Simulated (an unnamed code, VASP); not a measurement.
**MoS2: VASP beside the unnamed code**

Wanted: the spread between two codes on one cell, functional and k mesh. The cell is taken from a series of runs on this material, whose earlier steps may have relaxed, scaled, displaced or heated it; both programs get it as it stands.

Program: the unnamed code. Level of theory: plane waves, with VASP 6.6.1 beside it; PBE. Results are calculated unless marked as measured.

### 1. The structure

The cell holds 3 atoms: 1 Mo and 2 S. Cell: a = 3.154 Å, b = 3.154 Å, c = 29.500 Å, α = 90.0°, β = 90.0°, γ = 120.0°. Vacuum lies along c.

### 2. VASP: single point, PBE, pair 1

With cell and atoms fixed, the geometry can't cause a difference; cores, projectors, grids and the points listed under the comparison can.

Lines of VASP's logs that name or quote its potential files are left out.

Input file INCAR:

```
SYSTEM = MoS2
PREC = Accurate
ENCUT = 400
EDIFF = 1E-06
NELM = 120
ISMEAR = -1
SIGMA = 0.02
LREAL = .FALSE.
ALGO = Normal
GGA = PE
NBANDS = 19
LASPH = .TRUE.
LORBIT = 11
LWAVE = .FALSE.
LCHARG = .FALSE.
ISIF = 2
LDIPOL = .TRUE.
IDIPOL = 3
DIPOL = 0.5 0.5 0.5
LVHAR = .TRUE.
GGA_COMPAT = .FALSE.
EFERMI = MIDGAP
NELMDL = -8
KPAR = 2
```

Input file POSCAR:

```
MoS2
1.0
    3.1539850766      0.0000000000      0.0000000000
   -1.5769925383      2.7314311995      0.0000000000
    0.0000000000      0.0000000000     29.5000000000
Mo S
1 2
Direct
    0.3333333333      0.6666666667      0.5000000000
    0.6666666666      0.3333333334      0.5531363820
    0.6666666666      0.3333333334      0.4468636180
```

Input file KPOINTS:

```
Automatic mesh
0
Gamma
9 9 1
0 0 0
```

PAW data sets: Mo_sv and S (PBE family, release 64).

The run is started by

```sh
mpirun -np 2 vasp_std
```

Numbers of over 12 decimals in the logs are rounded to 6 here.

Output:

```text
[banner, memory and clock lines left out]
running    2 mpi-ranks, on    1 nodes
 distrk:  each k-point on    1 cores,    2 groups
 distr:  one band on    1 cores,    1 groups

 POSCAR found type information on POSCAR MoS
 POSCAR found :  2 types and       3 ions
 LDA part: xc-table for (Slater+PW92), standard interpolation
 POSCAR, INCAR and KPOINTS ok, starting setup
 FFT: planning ... GRIDC
 FFT: planning ... GRID_SOFT
 FFT: planning ... GRID
 WAVECAR not read
 entering main loop
       N       E                     dE             d eps       ncg     rms          rms(c)
DAV:   1     0.136626743928E+03    0.13663E+03   -0.12054E+04   648   0.848E+02
DAV:   2    -0.120700035262E+02   -0.14870E+03   -0.14411E+03   653   0.204E+02
DAV:   3    -0.231827805585E+02   -0.11113E+02   -0.11075E+02   628   0.522E+01
DAV:   4    -0.233171478837E+02   -0.13437E+00   -0.13402E+00   619   0.646E+00
DAV:   5    -0.233200726187E+02   -0.29247E-02   -0.29243E-02   598   0.882E-01
DAV:   6    -0.233201785144E+02   -0.10590E-03   -0.10589E-03   631   0.154E-01
DAV:   7    -0.233201835197E+02   -0.50053E-05   -0.50053E-05   617   0.294E-02
DAV:   8    -0.233201837898E+02   -0.27011E-06   -0.27003E-06   589   0.643E-03    0.243E+01
DAV:   9    -0.222427974476E+02    0.10774E+01   -0.11395E+01   500   0.205E+01    0.916E+00
DAV:  10    -0.220704265360E+02    0.17237E+00   -0.58541E+00   499   0.137E+01    0.604E+00
DAV:  11    -0.218444075232E+02    0.22602E+00   -0.12356E+00   508   0.672E+00    0.166E+00
DAV:  12    -0.218453599290E+02   -0.95241E-03   -0.42088E-02   540   0.125E+00    0.902E-01
DAV:  13    -0.218405569139E+02    0.48030E-02   -0.23109E-02   526   0.963E-01    0.151E-01
DAV:  14    -0.218401888126E+02    0.36810E-03   -0.77777E-04   566   0.191E-01    0.627E-02
[...]
DAV:  19    -0.218403445380E+02   -0.92826E-04   -0.71045E-06   490   0.113E-02    0.425E-03
DAV:  20    -0.218403687148E+02   -0.24177E-04   -0.68213E-07   443   0.446E-03    0.165E-03
DAV:  21    -0.218404020577E+02   -0.33343E-04   -0.25381E-06   437   0.472E-03    0.203E-03
DAV:  22    -0.218404155887E+02   -0.13531E-04   -0.47501E-07   427   0.300E-03    0.896E-04
DAV:  23    -0.218404225243E+02   -0.69356E-05   -0.22182E-07   389   0.130E-03    0.474E-04
DAV:  24    -0.218404268668E+02   -0.43425E-05   -0.11152E-07   410   0.833E-04    0.219E-04
DAV:  25    -0.218404279815E+02   -0.11147E-05   -0.96171E-09   324   0.348E-04    0.202E-04
DAV:  26    -0.218404286622E+02   -0.68070E-06   -0.11261E-08   298   0.299E-04
   1 F= -.21840429E+02 E0= -.21840429E+02  d E =-.201387E-20
```

Parts of OUTCAR (step 2):

```text
ion  position               nearest neighbor table
   1  0.333  0.667  0.500-   2 2.40   3 2.40   2 2.40   3 2.40   2 2.40   3 2.40
   2  0.667  0.333  0.553-   1 2.40   1 2.40   1 2.40
   3  0.667  0.333  0.447-   1 2.40   1 2.40   1 2.40

  LATTYP: Found a hexagonal cell.
 ALAT       =     3.1539850766
 C/A-ratio  =     9.3532465384

 Subroutine GETGRP returns: Found 12 space group operations
 (whereof 12 operations were pure point group operations)

The static configuration has the point symmetry D_3h.

 Found     12 irreducible k-points:

   k-points           NKPTS =     12   k-points in BZ     NKDIM =     12   number of bands    NBANDS=     19

   dimension x,y,z NGX =    24 NGY =   24 NGZ =  192
   dimension x,y,z NGXF=    48 NGYF=   48 NGZF=  384

   ENCUT  =  400.0 eV  29.40 Ry    5.42 a.u.   5.14  5.14 48.11*2*pi/ulx,y,z

   NELECT =      26.0000    total number of electrons

 k-points in reciprocal lattice and weights: Automatic mesh
   0.00000000  0.00000000  0.00000000       0.012
   0.11111111  0.00000000  0.00000000       0.074
   0.22222222  0.00000000  0.00000000       0.074
   0.33333333  0.00000000  0.00000000       0.074
   0.44444444  0.00000000  0.00000000       0.074
   0.11111111  0.11111111  0.00000000       0.074
   0.22222222  0.11111111  0.00000000       0.148
   0.33333333  0.11111111  0.00000000       0.148
   0.44444444  0.11111111  0.00000000       0.074
   0.22222222  0.22222222  0.00000000       0.074
   0.33333333  0.22222222  0.00000000       0.148
   0.33333333  0.33333333  0.00000000       0.025

 dipolmoment           0.000000      0.000000      0.000000 electrons x Angstroem

 average (electrostatic) potential at core
       1 -84.7776       2 -94.4994       3 -94.4994

 E-fermi :  -2.3209

 k-point     1 :       0.0000    0.0000    0.0000
  band No.  band energies     occupation
    ...
      9      -5.7828      2.00000
     10      -5.0727      2.00000
     11      -4.6596      2.00000
     12      -4.6596      2.00000
     13      -3.3014      2.00000
     14      -0.3737      0.00000
     15      -0.3737      0.00000
     16      -0.1392      0.00000
     17      -0.1392      0.00000
     18       2.1857      0.00000
    ...

 k-point     2 :       0.1111    0.0000    0.0000
  band No.  band energies     occupation
    ...
      9      -5.7325      2.00000
     10      -5.5882      2.00000
     11      -4.9451      2.00000
     12      -4.3099      2.00000
     13      -3.3897      2.00000
     14      -0.6056      0.00000
     15      -0.5653      0.00000
     16      -0.3403      0.00000
     17      -0.0660      0.00000
     18       2.4829      0.00000
    ...

 k-point     3 :       0.2222    0.0000    0.0000
  band No.  band energies     occupation
    ...
      9      -6.6173      2.00000
     10      -5.5246      2.00000
     11      -5.0821      2.00000
     12      -4.4715      2.00000
     13      -3.8309      2.00000
     14      -1.0450      0.00000
     15      -0.7210      0.00000
     16      -0.3811      0.00000
     17       0.5181      0.00000
     18       3.1663      0.00000
    ...

  Total        0.8660718      0.8660718      0.1708189      0.0000000     -0.0000000      0.0000000
  in kB        5.4599988      5.4599988      1.0768982      0.0000000     -0.0000000      0.0000000
  external PRESSURE =       3.9989653 kB  Pullay stress =       0.0000000 kB

  energy-cutoff  :      400.00
  volume of cell :      254.14
      direct lattice vectors                 reciprocal lattice vectors
     3.153985077  0.000000000  0.000000000     0.317059205  0.183054217  0.000000000
    -1.576992538  2.731431199  0.000000000     0.000000000  0.366108434  0.000000000
     0.000000000  0.000000000 29.500000000     0.000000000  0.000000000  0.033898305

 POSITION                                       TOTAL-FORCE (eV/Angst)
 -----------------------------------------------------------------------------------
     -0.00000      1.82095     14.75000        -0.000000      0.000000      0.000000
      1.57699      0.91048     16.31752         0.000000     -0.000000      0.094210
      1.57699      0.91048     13.18248         0.000000     -0.000000     -0.094210
 -----------------------------------------------------------------------------------
    total drift:                                0.000000     -0.000000     -0.000000

  FREE ENERGIE OF THE ION-ELECTRON SYSTEM (eV)
  ---------------------------------------------------
  free  energy   TOTEN  =       -21.8404286622 eV

  energy  without entropy=      -21.8404286622  energy(sigma->0) =      -21.84042866

 vacuum level on the upper side and lower side of the slab         2.680         2.680

 total charge
# of ion       s       p       d       tot
------------------------------------------
    1        2.293   6.225   3.954  12.472
    2        1.364   2.342   0.000   3.706
    3        1.364   2.342   0.000   3.706
--------------------------------------------------
tot          5.020  10.909   3.954  19.883

[... 3 further parts left out ...]
```

This run has no spin polarisation, so a moment on Mo, if there is one, isn't seen.

### 3. The unnamed code: single point, PBE, pair 1

The unnamed code runs on its default PAW (the set named soft_2) files.

The same cell, functional, mesh and smearing now go to the unnamed code, which takes its cutoff from its data sets.

Input file input.yaml:

```yaml
crystal:
  lattice:
    - [3.1539850766, 0.0, 0.0]
    - [-1.5769925383, 2.7314311995, 0.0]
    - [0.0, 0.0, 29.5]
  atoms:
    - { symbol: Mo, position: [0.3333333333, 0.6666666667, 0.5] }
    - { symbol: S, position: [0.6666666667, 0.3333333333, 0.553136382] }
    - { symbol: S, position: [0.6666666667, 0.3333333333, 0.446863618] }
  periodic: [true, true, false]
kpoints:
  mp_grid: { grid: [9, 9, 1] }
  band_path:
    path:
      - [0, 0, 0]
      - [0.5, 0, 0]
      - [0.3333333333333, 0.3333333333333, 0]
      - [0, 0, 0]
    npoints: 10
hamiltonian:
  xc: pbe
scf:
  occupations: { method: fermi_dirac, width: 0.02 }
  n_extra_bands: 5
output:
  eigenvalues: true
  write_density: true
  write_potential: true
  elf: true
  volumetric_format: npy
```

The run is started by

```sh
dft run input.yaml --threads 3 --pin off --max-ram 92160MiB --backend cuda --devices 1 --max-vram 13GiB --events-out ev --progress --plain --runs-dir out
```

Output:

```text
scf.n_extra_bands = 5 over 13 filled bands (N_el = 26.0): the run solves 18 bands
GPUs: using 1 of 1 available (devices: 1).
Engine: dft, x86_64-unknown-linux-gnu
Pseudopotentials: kind: paw
Pseudopotential: Mo, paw, valence charge 14, recommended cutoff 420 eV (normal), Mo.paw
Pseudopotential: S, paw, valence charge 6, recommended cutoff 420 eV (normal), S.paw
Functional definition: PBE
  parameter kappa = 0.804
  parameter beta = 0.066725
  exchange = pbe_x(kappa = kappa, mu = beta*pi^2/3)
  correlation = pbe_c(beta = beta)
device memory: the entry about to start is reckoned to put 1.6 GiB on a device that reports 39.7 GiB free (of which the cap on the GPU budget leaves the run 13.0 GiB)
GPU FFT provider: cuFFT
GPU libraries: cuBLAS 13.8.2, cuFFT 12.4.0, cuSOLVER 12.3.4
Crystal: 3 atoms, lattice volume = 254.139 Å³
Basis set: ecut = 420 eV, 4935 PW (Γ)
Bands: 18, of which v1, the nominal top of the filled ones, is band 13 counted from 1 (12 counted from 0)
Symmetry: 12 space group operations
Space group: P-6m2 (ITA 187), of the structure as read, at distance tolerance 6.3e-5 Å
k-points: 12 of 81 (time reversal used)
Non-local potential: Mo, projectors of the file, l = 0: 3, l = 1: 2, l = 2: 2, l = 3: 1
Non-local potential: S, projectors of the file, l = 0: 2, l = 1: 2, l = 2: 2
PAW form: soft (Blöchl's): semilocal exchange-correlation on the pseudo side does not see the compensation charge
PAW one-centre angular grid: Mo, 590 points (default); XC on 64 Gauss nodes
PAW one-centre angular grid: S, 110 points (default); XC on 64 Gauss nodes
Initial density: superposition of atomic densities (neutral atoms: chi_scale 0, normalization atom), corrected by the library's trained network
Initial wavefunctions: pseudopotential atomic-orbital guess
GPU buffer pool allocated for 115200 grid points (all kernels)
GPU transforms: local potential and band sums: pruned to the plane-wave sphere, on 24×24×200
Functional: x = pbe(κ = 0.804, μ = 0.219515), c = pbe(β = 0.066725)
SCF iter   1: F=—  HF=-6762.797486 eV  |F-HF|=—  |Δ(HF+E_count)|=         —  Δρ=2.54e-3  dr2=6.04e-3  ethr=1.77e-3  ⟨swp⟩=17.4  Hψ=2322  notcnv=0
preconditioner: auto → none  [insulator: Δε(μ)=1.778 eV  Ē_g=8.857 eV  σ=0.020 eV  W_gap=1.00  n_scr=16 (ndim 8)  ℏωp=9.9 eV  f_vac=0.761  D(μ)=0.00/eV (n_scr^D=0)  ε∞_Penn≈2.2]
SCF iter   2: F=—  HF=-6762.805539 eV  |F-HF|=—  |Δ(HF+E_count)|=   8.05e-3  Δρ=1.75e-3  dr2=1.25e-2  ethr=2.32e-5  ⟨swp⟩=4.0  Hψ=726  notcnv=0  defer=12
SCF iter   3: F=—  HF=-6762.806318 eV  |F-HF|=—  |Δ(HF+E_count)|=   7.79e-4  Δρ=1.36e-3  dr2=8.19e-3  ethr=2.32e-5  ⟨swp⟩=3.4  Hψ=490  notcnv=0  defer=12
SCF iter   4: F=—  HF=-6762.806707 eV  |F-HF|=—  |Δ(HF+E_count)|=   3.89e-4  Δρ=5.67e-4  dr2=1.51e-3  ethr=2.32e-5  ⟨swp⟩=2.1  Hψ=258  notcnv=0  defer=12
SCF iter   5: F=—  HF=-6762.806869 eV  |F-HF|=—  |Δ(HF+E_count)|=   1.63e-4  Δρ=9.79e-5  dr2=1.52e-5  ethr=5.82e-6  ⟨swp⟩=2.8  Hψ=338  notcnv=0  defer=12
SCF iter   6: F=—  HF=-6762.806887 eV  |F-HF|=—  |Δ(HF+E_count)|=   1.79e-5  Δρ=5.94e-5  dr2=2.45e-5  ethr=5.83e-8  ⟨swp⟩=3.2  Hψ=467  notcnv=0  defer=12
SCF iter   7: F=—  HF=-6762.806886 eV  |F-HF|=—  |Δ(HF+E_count)|=   1.39e-6  Δρ=2.42e-5  dr2=5.03e-6  ethr=5.83e-8  ⟨swp⟩=2.2  Hψ=306  notcnv=0  defer=12
SCF iter   8: F=-6762.806886 eV  HF=-6762.806886 eV  |F-HF|=2.32e-8  |Δ(HF+E_count)|=   4.67e-7  Δρ=4.65e-6  dr2=2.95e-8  ethr=3.85e-10  ⟨swp⟩=13.4  Hψ=1317  notcnv=0
SCF 1 converged in 8 iterations: F = -6762.806886 eV  dr2 = 2.95e-8
  greatest PAW one-centre occupation: 0.998 electrons in one spin orbital (limit 2), on the Mo atom at site 0 (counted from 0), in its partial waves of l = 0
device memory: the entry about to start is reckoned to put 1.6 GiB on a device that reports 37.8 GiB free (of which the cap on the GPU budget leaves the run 13.0 GiB)
NSCF: frozen V_eff on 31 k-points, pencils in batches of 32, up to order 80
WARN: The output density's exchange-correlation potential varies sharply where the density is thin. Do not read a vacuum level from v_tot or v_xc, or from such a field of the output density. On a cell that repeats whose density bears no net charge and no dipole along the vacuum's axis use v_es (v_loc + v_h of the components); under efield.dipole_correction with no amplitude use v_es + v_field, which holds any externa [...]
SCF converged after 8 iterations
Free energy (F): -6762.806886 eV
Harris-Foulkes:  -6762.806886 eV  (|F-HF|=2.32e-8)
Internal energy: -6762.806886 eV  (E = F + TS)
E sigma→0 (E₀):  -6762.806886 eV
Fermi energy:    -5.031405 eV
--- Per-component energies (eV) ---
  E_band       = -575.822254
  E_kinetic    = 656.244565
  E_local      = -43989.746445  (includes V_loc(G=0)·N_el)
  E_nonlocal   = 199.140087
  E_hartree    = 21558.461499
  E_xc         = -378.539405
  E_vxc        = -405.024749  (∫ρ·V_xc dr)
  E_paw        = -4401.551205  (= ΣΔE_a)
  E_vpaw       = -153.366617  (= ΣTr[D̂ρ^β])
  E_aug_tail   = 0.000040  (compensation charges beyond the density's cutoff)
  E_ewald      = 19593.183980
  E_smearing   = -0.000000  (= −TS)
  E_closure    = 0.000000  (closes the sum)
  Σ components = -6762.806886   (vs F -6762.806886, Δ=0.00e0)
--- Band table (eV; the first three rows and the last of 12) ---
  k-point 0: bands = [... 9 lower, -7.7729, -7.3681, -7.3681, -6.0019, -3.0805, -3.0805, -2.8444, -2.8444, ... 1 higher]
  k-point 1: bands = [... 9 lower, -8.2985, -7.6534, -7.0115, -6.0898, -3.3120, -3.2755, -3.0459, -2.7732, ... 1 higher]
  k-point 2: bands = [... 9 lower, -8.2326, -7.7916, -7.1658, -6.5318, -3.7530, -3.4277, -3.0976, -2.1896, ... 1 higher]
  k-point 11: bands = [... 9 lower, -9.4707, -8.8374, -8.1192, -5.9200, -4.1430, -2.8844, -2.3041, -0.9169, ... 1 higher]
```

It took 6.6 s on 1 × NVIDIA H100 80GB HBM3 (shared by up to 6 runs) with 3 threads of AMD EPYC 7R13 (Zen 3), shared host; peak memory 0.96 GiB.

Reading the cycles: dr2 is the Hartree energy of the density residual (eV), the measure of convergence; HF is the Harris–Foulkes estimate of the energy, which meets the free energy F at convergence.

### 4. Comparison

Known differences besides the potentials themselves: the unnamed code cuts the interaction across the vacuum, VASP repeats the sheet with a dipole correction (LDIPOL); the cutoff is 420 eV in the unnamed code and 400 eV in VASP. Total energies have different zeros and are not compared.

The two programs side by side:

| quantity | unnamed code | VASP | difference |
| --- | --- | --- | --- |
| gap on the k mesh (eV) | 1.777 | 1.781 | -0.004 |

A gap on the mesh is an upper bound, since the band edges may lie between its points. Where the cell holds vacuum, a pressure given here is an average over it and none of the material.

### 5. The unnamed code: single point, PBE, pair 2

A single point takes one fixed geometry, so differences don't come from the geometry; what else differs is listed under the comparison. This pair takes another cell of the material, with 6 atoms against 3 for the pair before.

The cell is taken from a series of runs on this material, whose earlier steps may have relaxed, scaled, displaced or heated it; both programs get it as it stands.

Input file input.yaml:

```yaml
crystal:
  lattice:
    - [3.1517644627, 0.0, 0.0]
    - [-1.5758822313, 2.7295080914, 0.0]
    - [0.0, 0.0, 41.6]
  atoms:
    - { symbol: Mo, position: [0.3333333333, 0.6666666667, 0.4271354801] }
    - { symbol: S, position: [0.6666666667, 0.3333333333, 0.4647836221] }
    - { symbol: S, position: [0.6666666667, 0.3333333333, 0.3894521398] }
    - { symbol: Mo, position: [0.6666666667, 0.3333333333, 0.5728645199] }
    - { symbol: S, position: [0.3333333333, 0.6666666667, 0.6105478602] }
    - { symbol: S, position: [0.3333333333, 0.6666666667, 0.5352163779] }
  periodic: [true, true, false]
kpoints:
  mp_grid: { grid: [12, 12, 1] }
hamiltonian:
  xc: pbe
scf:
  occupations: { method: fixed }
  n_extra_bands: 6
output:
  eigenvalues: true
  band_densities: [{ e_range: [-0.08, 0] }, { e_range: [1.16, 1.29] }]
  volumetric_format: npy
```

Output:

```text
[...]
GPUs: using 1 of 1 available (devices: 1).
[...]
GPU FFT provider: cuFFT
GPU libraries: cuBLAS 13.8.2, cuFFT 12.4.0, cuSOLVER 12.3.4
Crystal: 6 atoms, lattice volume = 357.875 Å³
Basis set: ecut = 420 eV, 6919 PW (Γ)
Bands: 32, of which v1, the nominal top of the filled ones, is band 26 counted from 1 (25 counted from 0)
Symmetry: 12 space group operations
[...]
k-points: 19 of 144
[...]
k-point 2: bands = [... 22 lower, -7.2085, -6.7956, -6.3404, -6.0680, -3.6766, -3.4503, -3.3211, -3.3086, ... 2 higher]
  k-point 18: bands = [... 22 lower, -8.0707, -8.0707, -5.9815, -5.8821, -4.1391, -4.1391, -3.2094, -2.6219, ... 2 higher]
--- Band densities, each state counted as filled ---
  window                                       electrons  max residual (eV)  cut levels
  e_range: [-0.08, 0]                           0.013889             4.9e-5           0
  e_range: [1.16, 1.29]                         0.138889             2.8e-4           0
[key lines of the parts left out:]
SCF converged after 9 iterations
Free energy (F): -13525.548127 eV
Fermi energy:    -5.426470 eV
```

The job ended after 12 s (1 × NVIDIA H100 80GB HBM3 (shared by up to 6 runs) with 3 threads of AMD EPYC 7R13 (Zen 3), shared host; peak memory 0.95 GiB).

[end of part 1 of 2]

[Lines on the potential files, build, host, timing and source positions are cut from VASP's logs without a mark.]

[Logs are printed without paths, hosts, clocks, repeated set-up lines and the standing remarks that a program may print on its own settings, such as how far it seeks lower states.]

[Hosts, paths, dates, database ids (printed as entryN), source tags and the programs' standing remarks are cut or masked in the printed files.]

[VASP runs that did not converge can be left out without a line of their own.]
